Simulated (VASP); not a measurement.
# BeB (R3m) in VASP: reference runs

Aim: a first look at BeB with PBE, on the cell as given.

Everything below comes from runs of VASP 6.6.1. Logs are shortened: lines on timing, memory, paths and dates and some standing lists are left out, and cuts for length are marked.

**1. Starting point**

The structure is trigonal, space group R3m (No. 160). The conventional cell has a = 2.712 Å, b = 2.712 Å, c = 6.522 Å, α = 90.00°, β = 90.00°, γ = 120.00°. Around Be (site symmetry 3m) lie 4 B at 1.65 to 1.67 Å. Around B (site symmetry 3m) lie 4 Be at 1.65 to 1.67 Å.

The cell was built by a generator and needn't be a form met in nature.

**2. Single point, PBE**

Contents of INCAR:

```
ALGO = Normal
EDIFF = 1E-7
ENCUT = 520
GGA = PE
ISIF = 2
ISMEAR = -1
LASPH = T
LCHARG = T
LELF = T
LREAL = F
LVHAR = T
LWAVE = F
NBANDS = 10
NELM = 60
PREC = Accurate
SIGMA = 0.05
```

Contents of KPOINTS:

```
k-points
0
Gamma
  12 12 12
```

Contents of POSCAR:

```
BeB
1.0
    1.3560420100      0.7829112200      2.1738357700
   -1.3560420100      0.7829112200      2.1738357700
    0.0000000000     -1.5658224400      2.1738357700
Be B
1 1
Direct
    0.7556926600      0.7556926600      0.7556926600
    0.0113060300      0.0113060300      0.0113060300
```

Potentials or basis: VASP PAW PBE potentials, release 64 (Be, B).

Run with:

```bash
$ cat potpaw_PBE.64/Be/POTCAR potpaw_PBE.64/B/POTCAR > POTCAR
$ mpirun -np 1 vasp_std > vasp.out
```

OUTCAR:

```text
EDIFF = 1E-7
   ENCUT = 520
   GGA = PE
   ISIF = 2
   ISMEAR = -1
   LASPH = T
   LREAL = F
   NELM = 60
   PREC = Accurate

 ion  position               nearest neighbor table
   1  0.756  0.756  0.756-   2 1.65   2 1.65   2 1.65   2 1.67
   2  0.011  0.011  0.011-   1 1.65   1 1.65   1 1.65   1 1.67

  LATTYP: Found a trigonal (rhomboedric) cell.
 ALAT       =     2.6790598848
 COS(alpha) =     0.4875972628

  Lattice vectors:

 A1 = (   1.3560420100,   0.7829112200,   2.1738357700)
 A2 = (  -1.3560420100,   0.7829112200,   2.1738357700)
 A3 = (   0.0000000000,  -1.5658224400,   2.1738357700)

Analysis of symmetry for initial positions (statically):
=====================================================================
 Subroutine PRICEL returns:
 Original cell was already a primitive cell.

 Routine SETGRP: Setting up the symmetry group for a
 trigonal (rhombohedral) supercell.

 Subroutine GETGRP returns: Found  6 space group operations
 (whereof  6 operations were pure point group operations)
 out of a pool of 12 trial point group operations.

The static configuration has the point symmetry C_3v.

Analysis of symmetry for dynamics (positions and initial velocities):
=====================================================================
 Subroutine PRICEL returns:
 Original cell was already a primitive cell.

 Routine SETGRP: Setting up the symmetry group for a
 trigonal (rhombohedral) supercell.

 Subroutine GETGRP returns: Found  6 space group operations
 (whereof  6 operations were pure point group operations)
 out of a pool of 12 trial point group operations.

The dynamic configuration has the point symmetry C_3v.

 Subroutine INISYM returns: Found  6 space group operations
 (whereof  6 operations are pure point group operations),
 and found     1 'primitive' translations

----------------------------------------------------------------------------------------

                                     Primitive cell

  volume of cell :      13.8473

  direct lattice vectors                    reciprocal lattice vectors
     1.356042010  0.782911220  2.173835770     0.368720140  0.212880672  0.153338784
    -1.356042010  0.782911220  2.173835770    -0.368720140  0.212880672  0.153338784
     0.000000000 -1.565822440  2.173835770     0.000000000 -0.425761344  0.153338784

  length of vectors
     2.679059885  2.679059885  2.679059885     0.452532325  0.452532325  0.452532325

[... 79 lines left out ...]
   NELM   =     60;   NELMIN=  2; NELMDL= -5     # of ELM steps
   EDIFF  = 0.1E-06   stopping-criterion for ELM
   LREAL  =      F    real-space projection
   EDIFFG = 0.1E-05   stopping-criterion for IOM
   NSW    =      0    number of steps for IOM
   IBRION =     -1    ionic relax: 0-MD 1-quasi-New 2-CG
   NFREE  =      0    steps in history (QN), initial steepest desc. (CG)
   ISIF   =      2    stress and relaxation
   ISYM   =      2    0-nonsym 1-usesym 2-fastsym
   POTIM  = 0.5000    time-step for ionic-motion
   TEBEG  =    0.0;   TEEND  =   0.0 temperature during run
   PSTRESS=    0.0 pullay stress
   NELECT =       5.0000    total number of electrons
   NUPDOWN=      -1.0000    fix difference up-down
   EMIN   =  10.00;   EMAX   =-10.00  energy-range for DOS
   EFERMI =   0.00;   METHOD = LEGACY
   ISMEAR =    -1;   SIGMA  =   0.05  broadening in eV -4-tet -1-fermi 0-gaus
   EFERMI_NEDOS =   21; number of points for ismear=-14 and -15
   IALGO  =     38    algorithm
   IMIX   =      4    mixing-type and parameters
     AMIX     =   0.40;   BMIX     =  1.00
     AMIX_MAG =   1.60;   BMIX_MAG =  1.00
  volume/ion in A,a.u.               =       6.92        46.72
  Fermi-wavevector in a.u.,A,eV,Ry     =   1.165763  2.202973 18.490365  1.359003
  Thomas-Fermi vector in A             =   2.302285
   LORBIT       =      0    0 simple, 1 ext, 2 COOP (PROOUT), +10 PAW based schemes
   GGA     = PE    functional components
   LHFCALC =     F    Hartree Fock is set to
   AEXX    =    0.0000 exact exchange contribution
   IVDW    =     0    specifies the selected vdW correction
   LEPSILON=     F    determine dielectric tensor
   LRPA    =     F    only Hartree local field effects (RPA)
 non-spin polarized calculation
  energy-cutoff  :      520.00
  volume of cell :       13.85
 maximum number of plane-waves:       382
   NGX =  9   NGY =  9   NGZ =  9

 number of electron       5.0000000 magnetization

 Free energy of the ion-electron system (eV)
  ---------------------------------------------------
  ext. energy  EPLUGINS =         0.00000000
  ---------------------------------------------------
  free energy    TOTEN  =        -5.68144694 eV

  energy without entropy =       -5.67335851  energy(sigma->0) =       -5.67740272

 E-fermi :   6.0084     XC(G=0): -11.4699

 val. band max:        6.0014818602   @ k =  -0.2500  -0.3333   0.1667
 cond. band min:       6.0123465609   @ k =  -0.2500   0.2500   0.2500
 fundamental gap:      0.0108647007
 Fermi energy:         6.0083652582

 k-point     1 :       0.0000    0.0000    0.0000
  band No.  band energies     occupation
      1      -6.5855      2.00000
      2      11.3969      0.00000
      3      11.3969      0.00000
      4      12.0258      0.00000
      5      17.2891      0.00000
      6      17.2891      0.00000
      7      17.5363      0.00000
      8      26.3112      0.00000
      9      31.3459      0.00000
     10      31.3459      0.00000
[... 287 lines left out ...]
 k-point    24 :      -0.4167    0.1667    0.0000
  band No.  band energies     occupation
      1      -1.4478      2.00000
      2       0.6476      2.00000
      3       6.9210      0.00000
      4       8.4851      0.00000
      5      17.4983      0.00000
      6      20.8070      0.00000
      7      23.9052      0.00000
      8      26.2609      0.00000
      9      29.8677      0.00000
     10      31.0319      0.00000

 [... further k-points ...]
[... 5 lines left out ...]
  --------------------------------------------------------------------------------------
  -------------------------------------------------------------------------------------
  Total        8.4957908      8.4957908      6.4554680      0.0000000     -0.0000000     -0.0000000
  in kB      982.9937342    982.9937354    746.9210099      0.0000000     -0.0000000     -0.0000000
  external PRESSURE =     904.3028265 kB  Pullay stress =       0.0000000 kB

 VOLUME and BASIS-vectors are now :
 -----------------------------------------------------------------------------
  energy-cutoff  :      520.00
  volume of cell :       13.85
      direct lattice vectors                 reciprocal lattice vectors
     1.356042010  0.782911220  2.173835770     0.368720140  0.212880672  0.153338784
    -1.356042010  0.782911220  2.173835770    -0.368720140  0.212880672  0.153338784
     0.000000000 -1.565822440  2.173835770     0.000000000 -0.425761344  0.153338784

 POSITION                                       TOTAL-FORCE (eV/Angst)
 -----------------------------------------------------------------------------------
      0.00000      0.00000      4.92826         0.000000      0.000000     -0.016850
      0.00000      0.00000      0.07373         0.000000      0.000000      0.016850
 -----------------------------------------------------------------------------------
    total drift:                                0.000000     -0.000000     -0.000021

  FREE ENERGIE OF THE ION-ELECTRON SYSTEM (eV)
  ---------------------------------------------------
  free  energy   TOTEN  =        -5.6814469357 eV

  energy  without entropy=       -5.6733585106  energy(sigma->0) =       -5.67740272
```

OSZICAR:

```text
N       E                     dE             d eps       ncg     rms          rms(c)
DAV:   1     0.292277293695E+01    0.29228E+01   -0.22652E+03  3804   0.403E+02
DAV:   2    -0.584088082510E+01   -0.87637E+01   -0.83298E+01  4838   0.767E+01
DAV:   3    -0.596442269841E+01   -0.12354E+00   -0.12229E+00  4704   0.667E+00
DAV:   4    -0.596452900218E+01   -0.10630E-03   -0.10630E-03  4420   0.228E-01
DAV:   5    -0.596452908594E+01   -0.83765E-07   -0.83427E-07  4496   0.669E-03    0.269E+00
DAV:   6    -0.575134768451E+01    0.21318E+00   -0.10374E-01  4316   0.226E+00    0.159E+00
DAV:   7    -0.568140814573E+01    0.69940E-01   -0.10736E-01  4538   0.213E+00    0.286E-01
DAV:   8    -0.568147743255E+01   -0.69287E-04   -0.19645E-03  4684   0.357E-01    0.302E-02
DAV:   9    -0.568144813199E+01    0.29301E-04   -0.26779E-05  4344   0.367E-02    0.132E-02
DAV:  10    -0.568144697970E+01    0.11523E-05   -0.10260E-05  4712   0.224E-02    0.142E-03
DAV:  11    -0.568144693575E+01    0.43953E-07   -0.10855E-07  4062   0.257E-03
   1 F= -.56814469E+01 E0= -.56774027E+01  d E =-.808843E-02
```

stdout:

```text
POSCAR found type information on POSCAR BeB
 POSCAR found :  2 types and       2 ions
 scaLAPACK will be used
 LDA part: xc-table for (Slater+PW92), standard interpolation
 POSCAR, INCAR and KPOINTS ok, starting setup
 FFT: planning ... GRIDC
 FFT: planning ... GRID_SOFT
 FFT: planning ... GRID
 WAVECAR not read
 entering main loop
```

It took 11 s on 1 thread of Intel Xeon 6975P-C (Granite Rapids), shared host; peak memory 0.13 GiB.

Results:

| Quantity | Value |
| --- | --- |
| Free energy | -5.6814 eV |
| Pressure | 90.4 GPa |
| Largest force | 0.017 eV/Å |
| Band gap on the k mesh | none (metal or under the smearing width) |

Forces in eV/Å, atoms in the order of the input:
```
Be   0.000  0.000 -0.017
B    0.000  0.000  0.017
```

Caveat: the pressure on the cell as given is tens of GPa.
